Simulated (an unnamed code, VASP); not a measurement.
**GeF2: VASP beside the unnamed code**

One calculation is typed for both programs; each brings its own data sets. How far apart do they land? The cell is generated by rule, not measured, and may not be a known phase. The cell is taken from a series of runs on this material, whose earlier steps may have relaxed, scaled, displaced or heated it; both programs get it as it stands.

Main program and level: unnamed code; plane waves, with VASP 6.6.1 beside it; PBEsol.

The structure was built from a prototype and need not be the compound's stable phase.

### 1. The structure

It takes space group P-3 (No. 147, trigonal). The conventional cell has a = 6.127 Å, b = 6.127 Å, c = 4.809 Å, α = 90.00°, β = 90.00°, γ = 120.00°. Ge has 6 F at 2.34 Å nearest. Nearest to Ge lie 3 F at 1.84 Å. Nearest to F lie 1 Ge at 1.84 Å. Farther neighbours and most contacts between anions are not listed.

### 2. The unnamed code: single point, PBEsol, pair 1

The unnamed code runs on its default PAW (the set named soft_2) files.

A single point takes one fixed geometry, so differences don't come from the geometry; what else differs is listed under the comparison.

Contents of input.yaml:

```yaml
crystal:
  lattice:
    - [0.0, 0.0, 4.8089206362]
    - [5.3063266687, 3.0636091307, 0.0]
    - [-1.0e-10, 6.1272182612, 0.0]
  atoms:
    - { symbol: Ge, position: [9.04e-08, 0.3333333334, 0.3333333333] }
    - { symbol: Ge, position: [-0.0037396042, 0.6666658918, 0.6666674416] }
    - { symbol: Ge, position: [0.0037396494, 7.749e-07, 0.9999992251] }
    - { symbol: F, position: [0.2018228191, -0.0565360306, 0.446401548] }
    - { symbol: F, position: [0.2018223501, 0.4464015482, 0.610134737] }
    - { symbol: F, position: [0.2018225846, 0.6101262792, 0.9434678164] }
    - { symbol: F, position: [0.7981776499, 0.2202651184, 1.0565298781] }
    - { symbol: F, position: [0.7981771809, 0.7231985963, 0.2202651184] }
    - { symbol: F, position: [0.7981774154, 0.0565383361, 0.7232009018] }
kpoints:
  mp_grid: { grid: [6, 6, 6] }
hamiltonian:
  xc: pbesol
scf:
  occupations: { method: gaussian, width: 0.02 }
output:
  forces: true
  stress: true
  eigenvalues: true
```

Started as:

```console
$ dft run input.yaml --threads 4 --pin off --max-ram 7168MiB --backend cpu --events-out ev --progress --plain --runs-dir out
```

Numbers of over 12 decimals in the logs are rounded to 6 here.

The program printed:

```text
Warning: the atoms were moved onto the symmetric positions of the space group found under crystal.symmetry.tolerance 1.0e-5 (fractional; no operation is sought that the atoms, as they stand in a round, miss by more than twice it, and no atom is moved by as much as it), and the run uses the moved positions. Before a round's move an operation carried an atom to 5.23e-5 Å from where it should land, the largest such dist [...]
Engine: dft, x86_64-unknown-linux-gnu
Pseudopotentials: kind: paw
Pseudopotential: Ge, paw, valence charge 14, recommended cutoff 420 eV (normal), Ge.paw
Pseudopotential: F, paw, valence charge 7, recommended cutoff 420 eV (normal), F.paw
Functional definition: PBEsol
  exchange = pbesol_x
  correlation = pbesol_c
Crystal: 9 atoms, lattice volume = 156.353 Å³
Basis set: ecut = 420 eV, 3011 PW (Γ), exchange–correlation on 72×90×90 points (8 copies of the dense FFT grid, shifted against one another)
Bands: 51, of which v1, the nominal top of the filled ones, is band 42 counted from 1 (41 counted from 0)
Symmetry: 6 space group operations
Space group: P-3 (ITA 147), of the structure as read, at distance tolerance 5.4e-5 Å
k-points: 44 of 216
Non-local potential: Ge, projectors of the file, l = 0: 2, l = 1: 2, l = 2: 3, l = 3: 1
Non-local potential: F, projectors of the file, l = 0: 2, l = 1: 2, l = 2: 1
PAW form: soft (Blöchl's): semilocal exchange-correlation on the pseudo side does not see the compensation charge
PAW frozen core: Ge, regenerated for the run's functional, and the local potential with it (the file was generated under x = pbe(κ = 0.804, μ = 0.219515), c = pbe(β = 0.066725))
PAW frozen core: F, regenerated for the run's functional, and the local potential with it (the file was generated under x = pbe(κ = 0.804, μ = 0.219515), c = pbe(β = 0.066725))
PAW one-centre angular grid: Ge, 590 points (default); XC on 64 Gauss nodes
PAW one-centre angular grid: F, 110 points (default); XC on 64 Gauss nodes
Initial density: superposition of atomic densities (neutral atoms: chi_scale 0, normalization atom), corrected by the library's trained network
Initial wavefunctions: pseudopotential atomic-orbital guess
Functional: x = pbesol(κ = 0.804, μ = 0.123457), c = pbesol(β = 0.046)
SCF iter   1: F=—  HF=-17563.489606 eV  |F-HF|=—  |Δ(HF+E_count)|=         —  Δρ=1.01e-2  dr2=1.20e-1  ethr=1.77e-3  ⟨swp⟩=6.0  Hψ=8722  notcnv=0
preconditioner: auto → Resta (q_TF=auto, 2.460 Å⁻¹)  ε∞=2.9  [insulator: Δε(μ)=1.834 eV  Ē_g=19.755 eV  σ=0.020 eV  W_gap=1.00  n_scr=44 (ndim 8)  ℏωp=27.2 eV  f_vac=0.266  D(μ)=0.00/eV (n_scr^D=0)  ε∞_Penn≈2.9]
SCF iter   2: F=—  HF=-17563.460515 eV  |F-HF|=—  |Δ(HF+E_count)|=   2.91e-2  Δρ=2.89e-3  dr2=1.63e-2  ethr=1.42e-4  ⟨swp⟩=2.0  Hψ=3619  notcnv=0  defer=174
SCF iter   3: F=—  HF=-17563.457819 eV  |F-HF|=—  |Δ(HF+E_count)|=   2.70e-3  Δρ=1.31e-3  dr2=4.86e-3  ethr=1.94e-5  ⟨swp⟩=2.0  Hψ=2969  notcnv=0  defer=130
automatic band count: iteration 3 solves 50 bands in place of 51: the levels show a gap, and the empty bands left out lie too high to hold charge; the band table lists the bands solved (type scf.n_extra_bands for more)
SCF iter   4: F=—  HF=-17563.457773 eV  |F-HF|=—  |Δ(HF+E_count)|=   4.59e-5  Δρ=6.66e-4  dr2=1.16e-3  ethr=5.79e-6  ⟨swp⟩=2.0  Hψ=4026  notcnv=0  defer=130
SCF iter   5: F=—  HF=-17563.457680 eV  |F-HF|=—  |Δ(HF+E_count)|=   9.28e-5  Δρ=1.66e-4  dr2=1.05e-4  ethr=1.38e-6  ⟨swp⟩=2.0  Hψ=3946  notcnv=0  defer=130
SCF iter   6: F=—  HF=-17563.457754 eV  |F-HF|=—  |Δ(HF+E_count)|=   7.38e-5  Δρ=3.65e-5  dr2=4.96e-6  ethr=1.25e-7  ⟨swp⟩=2.0  Hψ=3000  notcnv=0  defer=130
SCF iter   7: F=—  HF=-17563.457843 eV  |F-HF|=—  |Δ(HF+E_count)|=   8.90e-5  Δρ=7.17e-6  dr2=1.27e-7  ethr=5.90e-9  ⟨swp⟩=2.0  Hψ=2994  notcnv=0  defer=130
SCF iter   8: F=-17563.457844 eV  HF=-17563.457844 eV  |F-HF|=3.85e-8  |Δ(HF+E_count)|=   3.94e-7  Δρ=4.05e-6  dr2=1.91e-8  ethr=1.19e-10  ⟨swp⟩=8.9  Hψ=9552  notcnv=0
SCF 1 converged in 8 iterations: F = -17563.457844 eV  dr2 = 1.91e-8
  greatest PAW one-centre occupation: 0.999 electrons in one spin orbital (limit 2), on the Ge atom at site 2 (counted from 0), in its partial waves of l = 2
SCF converged after 8 iterations
Free energy (F): -17563.457844 eV
Harris-Foulkes:  -17563.457844 eV  (|F-HF|=3.85e-8)
Internal energy: -17563.457844 eV  (E = F + TS)
E sigma→0 (E₀):  -17563.457844 eV
Fermi energy:    3.771360 eV
--- Per-component energies (eV) ---
  E_band       = -947.417550
  E_kinetic    = 1563.654567
  E_local      = -12946.432900  (includes V_loc(G=0)·N_el)
  E_nonlocal   = 1689.925600
  E_hartree    = 5421.982615
  E_xc         = -693.354693
  E_vxc        = -797.376517  (∫ρ·V_xc dr)
  E_paw        = -7081.449935  (= ΣΔE_a)
  E_vpaw       = -1301.161916  (= ΣTr[D̂ρ^β])
  E_aug_tail   = 0.012548  (compensation charges beyond the density's cutoff)
  E_ewald      = -5520.804110
  E_core_change = 3.008464  (= ΣΔE_core)
  E_smearing   = -0.000000  (= −TS)
  E_closure    = -0.000000  (closes the sum)
  Σ components = -17563.457844   (vs F -17563.457844, Δ=0.00e0)
--- Forces (eV/Å), atoms counted from 1 ---
  atom   1  Ge     0.00000000     0.00000000    -0.00000000
  atom   2  Ge    -0.00000000    -0.00000000    -2.32423040
  atom   3  Ge     0.00000000     0.00000000     2.32423040
  atom   4  F      1.13702405     0.05163993     0.68283418
  atom   5  F     -0.52379053    -1.01051168     0.68283418
  atom   6  F     -0.61323352     0.95887175     0.68283418
  atom   7  F      0.52379053     1.01051168    -0.68283418
  atom   8  F     -1.13702405    -0.05163993    -0.68283418
  atom   9  F      0.61323352    -0.95887175    -0.68283418
  max |Σ_I F_I| component: 2.22e-16 eV/Å
--- Stress (GPa, compression-positive) ---
        4.598912      -0.000000       0.000000
        0.000000       4.598912       0.000000
        0.000000       0.000000       4.240641
  P = ⅓ Tr σ = 4.4795 GPa (44.795 kbar)
--- Band table (eV; the first three rows and the last of 44) ---
  k-point 0: bands = [... 38 lower, -0.8405, 0.0197, 2.1503, 2.8547, 5.4384, 6.8533, 6.8533, 8.7388, ... 4 higher]
  k-point 1: bands = [... 38 lower, -0.8053, 0.2270, 2.1456, 2.8255, 5.5410, 6.7686, 6.8550, 8.7833, ... 4 higher]
  k-point 2: bands = [... 38 lower, -0.7521, 0.5685, 2.1896, 2.7337, 5.7481, 6.6099, 6.8858, 8.4284, ... 4 higher]
  k-point 43: bands = [... 38 lower, -0.7639, 0.7883, 2.6847, 2.6847, 5.1478, 6.7437, 6.7437, 8.4510, ... 4 higher]
```

Run time: 4.2 s. Hardware: 4 threads of AMD EPYC 7R13 (Zen 3), shared host; peak memory 0.66 GiB.

The run ends at a pressure of 4.48 GPa, with forces up to 2.3 eV/Å.

### 3. VASP: single point, PBEsol, pair 1

The same cell, functional, mesh and smearing now go to VASP, with its own data sets.

Lines of VASP's logs that name or quote its potential files are left out.

Contents of INCAR:

```
SYSTEM = GeF2
PREC = Accurate
ENCUT = 600
EDIFF = 1E-06
NELM = 120
ISMEAR = 0
SIGMA = 0.02
LREAL = .FALSE.
ALGO = Normal
GGA = PS
NBANDS = 52
LORBIT = 11
LWAVE = .FALSE.
LCHARG = .FALSE.
ISIF = 2
LASPH = .TRUE.
GGA_COMPAT = .FALSE.
EFERMI = MIDGAP
KPAR = 2
```

Contents of POSCAR:

```
GeF2
1.0
    0.0000000000      0.0000000000      4.8089206362
    5.3063266687      3.0636091307      0.0000000000
   -0.0000000001      6.1272182612      0.0000000000
Ge F
3 6
Direct
    0.0000000904      0.3333333334      0.3333333333
    0.9962604636      0.6666666667      0.6666666666
    0.0037397172      0.0000000001      1.0000000000
    0.2018226750      0.9434651666      0.4464030003
    0.2018226750      0.4464030004      0.6101318332
    0.2018226750      0.6101318333      0.9434651665
    0.7981775058      0.2202636664      0.0565348334
    0.7981775058      0.7232015002      0.2202636663
    0.7981775058      0.0565348335      0.7232015001
```

Contents of KPOINTS:

```
Automatic mesh
0
Gamma
6 6 6
0 0 0
```

The projector-augmented-wave data sets are Ge_d and F (PBE family, release 64).

Started as:

```console
$ mpirun -np 2 vasp_std
```

The program printed:

```text
[banner, memory and clock lines left out]
running    2 mpi-ranks, on    1 nodes
 distrk:  each k-point on    1 cores,    2 groups
 distr:  one band on    1 cores,    1 groups

 POSCAR found type information on POSCAR GeF
 POSCAR found :  2 types and       9 ions
|                                                                             |
|               ----> ADVICE to this user running VASP <----                  |
|                                                                             |
|     You enforced a specific xc type in the INCAR file but a different       |
|     [... a line on the potential file left out ...]
|     I HOPE YOU KNOW WHAT YOU ARE DOING!                                     |
|                                                                             |

 LDA part: xc-table for (Slater+PW92), standard interpolation
 POSCAR, INCAR and KPOINTS ok, starting setup
 FFT: planning ... GRIDC
 FFT: planning ... GRID_SOFT
 FFT: planning ... GRID
 WAVECAR not read
 entering main loop
       N       E                     dE             d eps       ncg     rms          rms(c)
DAV:   1     0.134265135924E+04    0.13427E+04   -0.43168E+04  6264   0.385E+03
DAV:   2     0.240321995848E+03   -0.11023E+04   -0.10389E+04  5056   0.119E+03
DAV:   3    -0.204022095814E+02   -0.26072E+03   -0.25405E+03  5008   0.292E+02
DAV:   4    -0.466106084295E+02   -0.26208E+02   -0.25953E+02  5368   0.106E+02
DAV:   5    -0.474288697827E+02   -0.81826E+00   -0.81582E+00  5156   0.195E+01    0.116E+01
DAV:   6    -0.437110304403E+02    0.37178E+01   -0.11727E+01  6260   0.454E+01    0.460E+00
DAV:   7    -0.436466266130E+02    0.64404E-01   -0.13669E+00  5668   0.105E+01    0.270E+00
DAV:   8    -0.435899833781E+02    0.56643E-01   -0.32159E-01  6884   0.713E+00    0.607E-01
DAV:   9    -0.435913435780E+02   -0.13602E-02   -0.86880E-02  6688   0.344E+00    0.213E-01
DAV:  10    -0.435936667039E+02   -0.23231E-02   -0.10860E-02  5164   0.786E-01    0.115E-01
DAV:  11    -0.435944221770E+02   -0.75547E-03   -0.15915E-03  5032   0.513E-01    0.321E-02
DAV:  12    -0.435945003996E+02   -0.78223E-04   -0.15220E-04  5652   0.185E-01    0.140E-02
DAV:  13    -0.435945266952E+02   -0.26296E-04   -0.34178E-05  5356   0.492E-02    0.397E-03
DAV:  14    -0.435945298407E+02   -0.31454E-05   -0.42348E-06  4596   0.351E-02    0.280E-03
DAV:  15    -0.435945302278E+02   -0.38712E-06   -0.22668E-06  3940   0.113E-02
   1 F= -.43594530E+02 E0= -.43594530E+02  d E =0.000000E+00
```

Hardware: 2 MPI ranks of Intel Xeon Platinum 8488C (Sapphire Rapids), shared host.

Parts of OUTCAR (step 3):

```text
ion  position               nearest neighbor table
   1  0.000  0.333  0.333-   4 2.34   8 2.34   9 2.34   6 2.34   7 2.34   5 2.34
   2  0.996  0.667  0.667-   5 1.84   4 1.84   6 1.84
   3  0.004  0.000  0.000-   7 1.84   8 1.84   9 1.84
   4  0.202  0.943  0.446-   2 1.84   1 2.34
   5  0.202  0.446  0.610-   2 1.84   1 2.34
   6  0.202  0.610  0.943-   2 1.84   1 2.34
   7  0.798  0.220  0.057-   3 1.84   1 2.34
   8  0.798  0.723  0.220-   3 1.84   1 2.34
   9  0.798  0.057  0.723-   3 1.84   1 2.34

  LATTYP: Found a hexagonal cell.
 ALAT       =     6.1272182612
 C/A-ratio  =     0.7848456561

 Subroutine GETGRP returns: Found  6 space group operations
 (whereof  3 operations were pure point group operations)

The static configuration has the point symmetry C_3 .
 The point group associated with its full space group is S_6 .

 Found     44 irreducible k-points:

   k-points           NKPTS =     44   k-points in BZ     NKDIM =     44   number of bands    NBANDS=     52

   dimension x,y,z NGX =    40 NGY =   50 NGZ =   50
   dimension x,y,z NGXF=    80 NGYF=  100 NGZF=  100

   ENCUT  =  600.0 eV  44.10 Ry    6.64 a.u.   9.60 12.24 12.24*2*pi/ulx,y,z

   NELECT =      84.0000    total number of electrons

 k-points in reciprocal lattice and weights: Automatic mesh
   0.00000000  0.00000000  0.00000000       0.005
   0.16666667  0.00000000  0.00000000       0.009
   0.33333333  0.00000000  0.00000000       0.009
   0.50000000  0.00000000  0.00000000       0.005
   0.00000000  0.16666667 -0.00000000       0.028
   0.16666667  0.16666667 -0.00000000       0.028
   0.16666667  0.16666667  0.16666667       0.028
   0.33333333  0.16666667 -0.00000000       0.028
   0.33333333  0.16666667  0.16666667       0.028
[...]
0.33333333  0.33333333 -0.33333333       0.009
   0.50000000 -0.33333333  0.33333333       0.009

 average (electrostatic) potential at core
       1 -79.2774       2 -77.2176       3 -77.2176       4 -78.9119       5 -78.9119
       6 -78.9119       7 -78.9119       8 -78.9119       9 -78.9119

 E-fermi :   1.2472

 k-point     1 :       0.0000    0.0000    0.0000
  band No.  band energies     occupation
    ...
     38      -3.3712      2.00000
     39      -3.3712      2.00000
     40      -2.5164      2.00000
     41      -0.3727      2.00000
     42       0.3386      2.00000
     43       2.9032      0.00000
     44       4.3152      0.00000
     45       4.3152      0.00000
     46       6.1999      0.00000
     47       6.1999      0.00000
    ...

 k-point     2 :       0.1667    0.0000    0.0000
  band No.  band energies     occupation
    ...
     38      -3.3590      2.00000
     39      -3.3590      2.00000
     40      -2.4163      2.00000
     41      -0.3081      2.00000
     42       0.3548      2.00000
     43       2.6847      0.00000
     44       4.3563      0.00000
     45       4.3563      0.00000
     46       6.2407      0.00000
     47       6.2407      0.00000
    ...

 k-point     3 :       0.3333    0.0000    0.0000
  band No.  band energies     occupation
    ...
     38      -3.3417      2.00000
     39      -3.3417      2.00000
     40      -2.2553      2.00000
     41      -0.1525      2.00000
     42       0.3830      2.00000
     43       2.2896      0.00000
     44       4.4401      0.00000
     45       4.4401      0.00000
     46       6.3266      0.00000
     47       6.3266      0.00000
    ...

  Total        4.5164503      4.5164503      4.0160367      0.0000001      0.0000000      0.0000000
  in kB       46.2810151     46.2810151     41.1531714      0.0000015      0.0000000      0.0000000
  external PRESSURE =      44.5717338 kB  Pullay stress =       0.0000000 kB

  energy-cutoff  :      600.00
  volume of cell :      156.35
      direct lattice vectors                 reciprocal lattice vectors
     0.000000000  0.000000000  4.808920636     0.000000000  0.000000000  0.207946871
     5.306326669  3.063609131  0.000000000     0.188454285  0.000000000  0.000000000
    -0.000000000  6.127218261  0.000000000    -0.094227143  0.163206199  0.000000000

 POSITION                                       TOTAL-FORCE (eV/Angst)
 -----------------------------------------------------------------------------------
      1.76878      3.06361      0.00000        -0.000000      0.000000     -0.000000
      3.53755      6.12722      4.79094        -0.000000      0.000000     -2.432667
      0.00000      0.00000      0.01798        -0.000000      0.000000      2.432667
      5.00633      5.62562      0.97055         1.186958      0.034331      0.720088
      2.36876      5.10602      0.97055        -0.563747     -1.045101      0.720088
      3.23756      7.65002      0.97055        -0.623210      1.010770      0.720088
      1.16879      1.02120      3.83837         0.563747      1.045101     -0.720088
      3.83754      3.56521      3.83837        -1.186958     -0.034331     -0.720088
      0.29999      4.60441      3.83837         0.623210     -1.010770     -0.720088
 -----------------------------------------------------------------------------------
    total drift:                               -0.000001      0.000001      0.000031

  FREE ENERGIE OF THE ION-ELECTRON SYSTEM (eV)
  ---------------------------------------------------
  free  energy   TOTEN  =       -43.5945302278 eV

  energy  without entropy=      -43.5945302278  energy(sigma->0) =      -43.59453023

 total charge
# of ion       s       p       d       tot
------------------------------------------
    1        1.462   0.358  10.026  11.846
    2        1.314   0.822  10.184  12.320
    3        1.314   0.822  10.184  12.320
    4        1.742   4.333   0.000   6.074
    5        1.742   4.333   0.000   6.074
    6        1.742   4.333   0.000   6.074
    7        1.742   4.333   0.000   6.074
    8        1.742   4.333   0.000   6.074
    9        1.742   4.333   0.000   6.074
--------------------------------------------------
tot         14.540  27.997  30.393  72.931

[... 3 further parts left out ...]
```

The run ends at a pressure of 4.46 GPa, with forces up to 2.4 eV/Å.

### 4. Comparison

Known differences besides the potentials themselves: the cutoff is 420 eV in the unnamed code and 600 eV in VASP; the unnamed code makes its cores anew for this functional, VASP keeps those of its PBE data sets. Total energies have different zeros and are not compared.

Compared:

| quantity | unnamed code | VASP | difference |
| --- | --- | --- | --- |
| pressure (GPa) | 4.48 | 4.46 | +0.02 |
| gap on the k mesh (eV) | 1.724 | 1.709 | +0.015 |

Forces (eV/Å; atoms numbered as in POSCAR):

| atom | unnamed code x, y, z | VASP x, y, z |
| --- | --- | --- |
| Ge1 | 0.000, 0.000, 0.000 | 0.000, 0.000, 0.000 |
| Ge2 | 0.000, 0.000, -2.324 | 0.000, 0.000, -2.433 |
| Ge3 | 0.000, 0.000, 2.324 | 0.000, 0.000, 2.433 |
| F4 | 1.137, 0.052, 0.683 | 1.187, 0.034, 0.720 |
| F5 | -0.524, -1.011, 0.683 | -0.564, -1.045, 0.720 |
| F6 | -0.613, 0.959, 0.683 | -0.623, 1.011, 0.720 |
| F7 | 0.524, 1.011, -0.683 | 0.564, 1.045, -0.720 |
| F8 | -1.137, -0.052, -0.683 | -1.187, -0.034, -0.720 |
| F9 | 0.613, -0.959, -0.683 | 0.623, -1.011, -0.720 |

The forces differ by 42 meV/Å r.m.s., which is 4.6 % of the r.m.s. force of 0.931 eV/Å (both taken over all components). A gap on the mesh is an upper bound, since the band edges may lie between its points.

(Part 1 of 2 ends here.)

[Lines on the potential files, build, host, timing and source positions are cut from VASP's logs without a mark.]

[Logs are printed without paths, hosts, clocks, repeated set-up lines and the standing remarks that a program may print on its own settings, such as how far it seeks lower states.]

[Hosts, paths, dates, database ids (printed as entryN), source tags and the programs' standing remarks are cut or masked in the printed files.]

[VASP runs that did not converge can be left out without a line of their own.]
